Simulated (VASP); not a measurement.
Consider the following.

```xyz
2
Lattice="0.0000 2.2943 2.2943 2.2943 0.0000 2.2943 2.2943 2.2943 0.0000" Properties=species:S:1:pos:R:3 pbc="T T T"
Zr     2.3087     2.3575     2.3532
N     -0.0145    -0.0632    -0.0589
```

Method: PBE GGA, VASP's PBE PAW potentials (set 64) (plane waves; VASP). Settings: 400 eV cut-off, 10×10×10 Γ-centred mesh, Fermi-Dirac smearing of 0.10 eV, potentials Zr_sv N.

At this cut-off the stress carries a Pulay error, which pulls relaxed volumes low.

Give the stress tensor in GPa (positive for a compressed cell).

```
-0.98  -0.22  -0.21
-0.22   3.54  -0.85
-0.21  -0.85   2.92
```
The pressure is its mean diagonal, 1.82 GPa.

The structure comes from a computed database's ZrN entry; how it stands against other phases isn't given here. The cell was not relaxed at this level, atoms are displaced from their ideal sites. The electron count is odd and the run is not spin-polarised, which forces a metal.
